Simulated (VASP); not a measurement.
Output of a VASP run:

File OSZICAR:
```
       N       E                     dE             d eps       ncg     rms          rms(c)
DAV:   1     0.761839183753E+02    0.76184E+02   -0.65043E+03  1012   0.106E+03
DAV:   2     0.658695303941E+00   -0.75525E+02   -0.70808E+02  1124   0.224E+02
DAV:   3    -0.528703843157E+01   -0.59457E+01   -0.59141E+01  1222   0.667E+01
DAV:   4    -0.545162915908E+01   -0.16459E+00   -0.16450E+00  1186   0.119E+01
DAV:   5    -0.545639603870E+01   -0.47669E-02   -0.47668E-02  1195   0.207E+00    0.162E+00
DAV:   6    -0.539277583248E+01    0.63620E-01   -0.90313E-02  1177   0.199E+00    0.111E+00
DAV:   7    -0.538354185557E+01    0.92340E-02   -0.75829E-02  1177   0.168E+00    0.589E-01
DAV:   8    -0.538570367183E+01   -0.21618E-02   -0.55216E-03  1057   0.718E-01    0.158E-01
DAV:   9    -0.538566796507E+01    0.35707E-04   -0.15191E-04  1123   0.136E-01    0.445E-02
DAV:  10    -0.538568328500E+01   -0.15320E-04   -0.43323E-05  1180   0.798E-02    0.699E-03
DAV:  11    -0.538568368873E+01   -0.40373E-06   -0.45715E-06  1063   0.240E-02    0.186E-03
DAV:  12    -0.538568396653E+01   -0.27780E-06   -0.52689E-07  1126   0.624E-03    0.108E-03
DAV:  13    -0.538568402670E+01   -0.60169E-07   -0.94629E-09   698   0.101E-03
   1 F= -.53856840E+01 E0= -.53856840E+01  d E =-.292800E-13
```

**OUTCAR**
```
------------------------ aborting loop because EDIFF is reached ----------------------------------------
  FORCE on cell =-STRESS in cart. coord.  units (eV):
  Direction    XX          YY          ZZ          XY          YZ          ZX
  --------------------------------------------------------------------------------------
  Total        0.0408529      0.0463464      0.0463464     -0.0000000      0.0915907      0.0000000
  in kB        0.9477383      1.0751830      1.0751830     -0.0000000      2.1247959      0.0000000
  external PRESSURE =       1.0327014 kB  Pullay stress =       0.0000000 kB
  volume of cell :       69.06
      direct lattice vectors                 reciprocal lattice vectors
     0.000000000  3.207797762  3.207797762    -0.153532123  0.155870175  0.155870175
     3.256647474 -0.048849712  3.256647474     0.153532123 -0.151263175  0.151263175
     3.256647474  3.256647474 -0.048849712     0.153532123  0.151263175 -0.151263175
  FREE ENERGIE OF THE ION-ELECTRON SYSTEM (eV)
  ---------------------------------------------------
  free  energy   TOTEN  =        -5.3856840267 eV

  energy  without entropy=       -5.3856840267  energy(sigma->0) =       -5.38568403
```
(Selected blocks of OUTCAR.)

File POSCAR:
```
NaI
1
    0.0000000000     3.2077977617     3.2077977617
    3.2566474738    -0.0488497121     3.2566474738
    3.2566474738     3.2566474738    -0.0488497121
Na I
1 1
Direct
  0.0000000000   0.0000000000   0.0000000000
  0.5000000000   0.5000000000   0.5000000000
```

Q: Write an INCAR and KPOINTS that could have produced this output.

A: Several could match; the one computed here: the input of the run itself, PBE GGA, plane waves, VASP's PBE PAW potentials (set 64).

File KPOINTS:
```
Automatic mesh
0
Gamma
6 6 6
0 0 0
```

**INCAR**
```
ALGO = Normal
EDIFF = 1E-7
ENCUT = 480
GGA = PE
ISIF = 2
ISMEAR = 0
LASPH = T
LCHARG = F
LMAXMIX = 4
LREAL = F
LWAVE = F
NELM = 100
PREC = Accurate
SIGMA = 0.05
SYSTEM = NaI
```

POTCAR, in this order: Na_pv I (PBE.64 set). Program: vasp_std.

The compound is NaI in the rock salt structure. This cell was strained or had an atom moved on purpose.
